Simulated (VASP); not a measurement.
# AlGaP2 (an interface model) in VASP: notebook, part 2 of 2

VASP 6.6.1. The steps go on from the part before.

## Step 3: Electrostatic potential, PBE

This run uses another cell than the first one, of 20.63 Å³/atom, 1.013 times its volume.

INCAR

```
SYSTEM = AlGaP2
ALGO = Normal ; EDIFF = 1E-6
ENCUT = 520 ; GGA = PE
ISIF = 2 ; ISMEAR = 0
KPAR = 8 ; LASPH = .TRUE.
LCHARG = .TRUE. ; LREAL = .FALSE.
LVHAR = .TRUE. ; LWAVE = .FALSE.
NELM = 100 ; PREC = Accurate
SIGMA = 0.05
```

KPOINTS

```
k-points
0
G
  6 4 1
  0 0 0
```

POSCAR

```
AlGaP2                                  
1.0
    3.8624266839      0.0000000000      0.0000000000
    0.0000000000      5.4622962000      0.0000000000
    0.0000000000      0.0000000000     31.2861641899
  Al              P               Ga            
     8    16     8
Direct
     0.0000000000000000    0.0006450094019089    0.0008542307129999
     0.5000000000000000    0.5010460949033271    0.0632232453013726
     0.0000000000000000    0.0010552490878087    0.1257763101257863
     0.5000000000000000    0.5012291936236304    0.1883855197117704
     0.0000000000000000    0.0013074255752560    0.2510835884658372
     0.5000000000000000    0.5012338193598910    0.3137709375688721
     0.0000000000000000    0.0011094357707656    0.3764293200971095
     0.5000000000000000    0.5006207592414814    0.4388373133890299
     0.0000000000000000    0.2494490656360523    0.0632812884432243
     0.5000000000000000    0.7497408939608052    0.0008469364790988
     0.0000000000000000    0.2489688088062955    0.1883839073921761
     0.5000000000000000    0.7492158259543332    0.1257478888090978
     0.0000000000000000    0.2490261250154848    0.3138014947628013
     0.5000000000000000    0.7489225756015909    0.2510810906541147
     0.0000000000000000    0.2497899570995188    0.4388349489476494
     0.5000000000000000    0.7493118838121823    0.3763762908965280
     0.0000000000000000    0.2492121797535017    0.5639169059689511
     0.5000000000000000    0.7484423639399811    0.5012542634007524
     0.0000000000000000    0.2493346480836509    0.6887550024479027
     0.5000000000000000    0.7491685106655125    0.6264059459456440
     0.0000000000000000    0.2493239762997567    0.8133407407139214
     0.5000000000000000    0.7493657938798431    0.7510722258304968
     0.0000000000000000    0.2483912831458646    0.9383654936925317
     0.5000000000000000    0.7493137080296582    0.8757211309905596
     0.0000000000000000    0.0005810271892658    0.5014706745481868
     0.5000000000000000    0.5009380847815168    0.5639256267986609
     0.0000000000000000    0.0005933012977438    0.6263831517324268
     0.5000000000000000    0.5004225959316622    0.6887772478651053
     0.0000000000000000    0.0003476452469381    0.7510511374472070
     0.5000000000000000    0.5003942217172054    0.8133694844581375
     0.0000000000000000    0.0008422011238758    0.8757226372341895
     0.5000000000000000    0.5006563360636908    0.9381374631678576
```

Potentials or basis: VASP PAW PBE potentials, release 64 (Al, P, Ga_d).

Launch:

```
$ cat potpaw_PBE.64/Al/POTCAR potpaw_PBE.64/P/POTCAR potpaw_PBE.64/Ga_d/POTCAR > POTCAR
$ mpirun -np 8 vasp_std > vasp.out
```

OUTCAR:

```text
SYSTEM = AlGaP2
   EDIFF = 1E-6
   ENCUT = 520
   GGA = PE
   ISIF = 2
   ISMEAR = 0
   LASPH = .TRUE.
   LREAL = .FALSE.
   NELM = 100
   PREC = Accurate

 ion  position               nearest neighbor table
   1  0.000  0.001  0.001-  10 2.37  10 2.37  23 2.38   9 2.38
   2  0.500  0.501  0.063-   9 2.37   9 2.37  10 2.38  12 2.38
   3  0.000  0.001  0.126-  12 2.37  12 2.37   9 2.38  11 2.38
   4  0.500  0.501  0.188-  11 2.37  11 2.37  12 2.38  14 2.38
   5  0.000  0.001  0.251-  14 2.37  14 2.37  11 2.38  13 2.38
   6  0.500  0.501  0.314-  13 2.37  13 2.37  16 2.38  14 2.38
[... 24 lines left out ...]
  31  0.000  0.001  0.876-  24 2.37  24 2.37  21 2.38  23 2.38
  32  0.500  0.501  0.938-  23 2.37  23 2.37  24 2.38  10 2.39

  LATTYP: Found a simple orthorhombic cell.
 ALAT       =     3.8624266839
 B/A-ratio  =     1.4142135624
 C/A-ratio  =     8.1001315366

  Lattice vectors:

 A1 = (   3.8624266839,   0.0000000000,   0.0000000000)
 A2 = (   0.0000000000,   5.4622962000,   0.0000000000)
 A3 = (   0.0000000000,   0.0000000000,  31.2861641899)

Analysis of symmetry for initial positions (statically):
=====================================================================
 Subroutine PRICEL returns:
 Original cell was already a primitive cell.

 Routine SETGRP: Setting up the symmetry group for a
 simple orthorhombic supercell.

 Subroutine GETGRP returns: Found  2 space group operations
 (whereof  2 operations were pure point group operations)
 out of a pool of  8 trial point group operations.

The static configuration has the point symmetry C_1h.

Analysis of symmetry for dynamics (positions and initial velocities):
=====================================================================
 Subroutine PRICEL returns:
 Original cell was already a primitive cell.

 Routine SETGRP: Setting up the symmetry group for a
 simple orthorhombic supercell.

 Subroutine GETGRP returns: Found  2 space group operations
 (whereof  2 operations were pure point group operations)
 out of a pool of  8 trial point group operations.

The dynamic configuration has the point symmetry C_1h.

 Subroutine INISYM returns: Found  2 space group operations
 (whereof  2 operations are pure point group operations),
 and found     1 'primitive' translations

----------------------------------------------------------------------------------------

                                     Primitive cell

  volume of cell :     660.0667

  direct lattice vectors                    reciprocal lattice vectors
     3.862426684  0.000000000  0.000000000     0.258904591  0.000000000  0.000000000
     0.000000000  5.462296200  0.000000000     0.000000000  0.183073192  0.000000000
     0.000000000  0.000000000 31.286164190     0.000000000  0.000000000  0.031963011

  length of vectors
     3.862426684  5.462296200 31.286164190     0.258904591  0.183073192  0.031963011

  position of ions in fractional coordinates (direct lattice)
     0.000000000  0.000645009  0.000854231
     0.500000000  0.501046095  0.063223245
     0.000000000  0.001055249  0.125776310
     0.500000000  0.501229194  0.188385520
     0.000000000  0.001307426  0.251083588
     0.500000000  0.501233819  0.313770938
[... 97 lines left out ...]
  0.500000  0.250000  0.000000      2.000000
  0.000000  0.500000  0.000000      1.000000
  0.166667  0.500000  0.000000      2.000000
  0.333333  0.500000  0.000000      2.000000
  0.500000  0.500000  0.000000      1.000000
   k-points           NKPTS =     12   k-points in BZ     NKDIM =     12   number of bands    NBANDS=    124
   number of dos      NEDOS =    301   number of ions     NIONS =     32
   total plane-waves  NPLWV = 302400
   dimension x,y,z NGX =    30 NGY =   42 NGZ =  240
   dimension x,y,z NGXF=    60 NGYF=   84 NGZF=  480
   ions per type =               8  16   8
   NGX,Y,Z   is equivalent  to a cutoff of  12.91, 12.78, 12.75 a.u.
   NGXF,Y,Z  is equivalent  to a cutoff of  25.83, 25.57, 25.51 a.u.
 SYSTEM =  AlGaP2
   PREC   = accura    normal or accurate (medium, high low for compatibility)
   ISTART =      0    job   : 0-new  1-cont  2-samecut
   ICHARG =      2    charge: 1-file 2-atom 10-const
   ISPIN  =      1    spin polarized calculation?
   LNONCOLLINEAR =      F non collinear calculations
   LSORBIT =      F    spin-orbit coupling
   LASPH  =      T    aspherical Exc in radial PAW
   ENCUT  =  520.0 eV  38.22 Ry    6.18 a.u.   7.18 10.16 58.17*2*pi/ulx,y,z
   NELM   =    100;   NELMIN=  2; NELMDL= -5     # of ELM steps
   EDIFF  = 0.1E-05   stopping-criterion for ELM
   LREAL  =      F    real-space projection
   EDIFFG = 0.1E-04   stopping-criterion for IOM
   NSW    =      0    number of steps for IOM
   IBRION =     -1    ionic relax: 0-MD 1-quasi-New 2-CG
   NFREE  =      0    steps in history (QN), initial steepest desc. (CG)
   ISIF   =      2    stress and relaxation
   ISYM   =      2    0-nonsym 1-usesym 2-fastsym
   POTIM  = 0.5000    time-step for ionic-motion
   TEBEG  =    0.0;   TEEND  =   0.0 temperature during run
   PSTRESS=    0.0 pullay stress
   NELECT =     208.0000    total number of electrons
   NUPDOWN=      -1.0000    fix difference up-down
   EMIN   =  10.00;   EMAX   =-10.00  energy-range for DOS
   EFERMI =   0.00;   METHOD = LEGACY
   ISMEAR =     0;   SIGMA  =   0.05  broadening in eV -4-tet -1-fermi 0-gaus
   EFERMI_NEDOS =   21; number of points for ismear=-14 and -15
   IALGO  =     38    algorithm
   IMIX   =      4    mixing-type and parameters
     AMIX     =   0.40;   BMIX     =  1.00
     AMIX_MAG =   1.60;   BMIX_MAG =  1.00
  volume/ion in A,a.u.               =      20.63       139.20
  Fermi-wavevector in a.u.,A,eV,Ry     =   1.114038  2.105227 16.885928  1.241081
  Thomas-Fermi vector in A             =   2.250629
   LORBIT       =      0    0 simple, 1 ext, 2 COOP (PROOUT), +10 PAW based schemes
   GGA     = PE    functional components
   LHFCALC =     F    Hartree Fock is set to
   AEXX    =    0.0000 exact exchange contribution
   IVDW    =     0    specifies the selected vdW correction
   LEPSILON=     F    determine dielectric tensor
   LRPA    =     F    only Hartree local field effects (RPA)
 non-spin polarized calculation
 Gauss-broadening in eV      SIGMA  =   0.05
  energy-cutoff  :      520.00
  volume of cell :      660.07
 maximum number of plane-waves:     17824
 NGX is ok and might be reduce to    30
   NGX = 15   NGY = 21   NGZ =117

 number of electron     207.9999996 magnetization

 Free energy of the ion-electron system (eV)
  ---------------------------------------------------
  ext. energy  EPLUGINS =         0.00000000
  ---------------------------------------------------
  free energy    TOTEN  =      -155.93741428 eV

  energy without entropy =     -155.93741428  energy(sigma->0) =     -155.93741428

 E-fermi :   4.8979     XC(G=0):  -9.4514

 val. band max:        4.6786027803   @ k =   0.0000   0.0000   0.0000
 cond. band min:       5.9535686090   @ k =   0.0000   0.0000   0.0000
 fundamental gap:      1.2749658287
 Fermi energy:         4.8979268975

 k-point     1 :       0.0000    0.0000    0.0000
  band No.  band energies     occupation
      1      -9.9375      2.00000
      2      -9.9273      2.00000
      3      -9.9161      2.00000
      4      -9.9018      2.00000
      5      -9.8846      2.00000
      6      -9.8679      2.00000
[... 1417 lines left out ...]
    115       8.4416      0.00000
    116       8.4422      0.00000
 [bands above 116 left out]

------------------------ aborting loop because EDIFF is reached ----------------------------------------

  FORCE on cell =-STRESS in cart. coord.  units (eV):
  Direction    XX          YY          ZZ          XY          YZ          ZX
  --------------------------------------------------------------------------------------
  -------------------------------------------------------------------------------------
  Total        6.8419029      4.8070745     -0.0555002      0.0000000      0.0036340      0.0000000
  in kB       16.6073245     11.6681934     -0.1347153      0.0000000      0.0088209      0.0000000
  external PRESSURE =       9.3802675 kB  Pullay stress =       0.0000000 kB

 VOLUME and BASIS-vectors are now :
 -----------------------------------------------------------------------------
  energy-cutoff  :      520.00
  volume of cell :      660.07
      direct lattice vectors                 reciprocal lattice vectors
     3.862426684  0.000000000  0.000000000     0.258904591  0.000000000  0.000000000
     0.000000000  5.462296200  0.000000000     0.000000000  0.183073192  0.000000000
     0.000000000  0.000000000 31.286164190     0.000000000  0.000000000  0.031963011

 POSITION                                       TOTAL-FORCE (eV/Angst)
 -----------------------------------------------------------------------------------
      0.00000      0.00352      0.02673         0.000000      0.007922     -0.011017
      1.93121      2.73686      1.97801         0.000000      0.002280      0.007272
      0.00000      0.00576      3.93506         0.000000      0.005415      0.012983
      1.93121      2.73786      5.89386         0.000000      0.001945      0.007998
      0.00000      0.00714      7.85544         0.000000      0.000839      0.002686
      1.93121      2.73789      9.81669         0.000000      0.000829     -0.009515
[... 24 lines left out ...]
      0.00000      0.00460     27.39800         0.000000      0.005209      0.019209
      1.93121      2.73473     29.35072         0.000000      0.004418      0.008573
 -----------------------------------------------------------------------------------
    total drift:                                0.000000      0.002293     -0.000296

  FREE ENERGIE OF THE ION-ELECTRON SYSTEM (eV)
  ---------------------------------------------------
  free  energy   TOTEN  =      -155.9374142770 eV

  energy  without entropy=     -155.9374142770  energy(sigma->0) =     -155.93741428
```

It took 4.5 min on 8 MPI ranks of AMD EPYC 9R45 (Zen 5), shared host; peak memory 1.1 GiB.

What came out:

```yaml
Free_energy: -155.9374 eV
Pressure: 0.9 GPa
Largest_force: 0.020 eV/Å
Band_gap_on_the_k_mesh: 1.27 eV, direct
```

Forces on the atoms (eV/Å):
```
Al   0.000  0.008 -0.011
Al   0.000  0.002  0.007
Al   0.000  0.005  0.013
Al   0.000  0.002  0.008
Al   0.000  0.001  0.003
Al   0.000  0.001 -0.010
Al   0.000  0.002 -0.016
Al   0.000  0.006 -0.003
P    0.000 -0.008  0.004
P    0.000 -0.006 -0.013
P    0.000  0.001  0.014
P    0.000 -0.004  0.019
P    0.000  0.001 -0.015
P    0.000  0.001 -0.002
P    0.000 -0.006  0.000
P    0.000 -0.007 -0.014
P    0.000 -0.007 -0.003
P    0.000 -0.003  0.017
P    0.000 -0.010 -0.009
P    0.000 -0.007 -0.015
P    0.000 -0.011  0.012
P    0.000 -0.010 -0.001
P    0.000 -0.004 -0.003
P    0.000 -0.007  0.014
Ga   0.000  0.006  0.004
Ga   0.000  0.003 -0.011
Ga   0.000  0.008 -0.016
Ga   0.000  0.010 -0.011
Ga   0.000  0.010  0.000
Ga   0.000  0.012  0.011
Ga   0.000  0.005  0.019
Ga   0.000  0.004  0.009
```
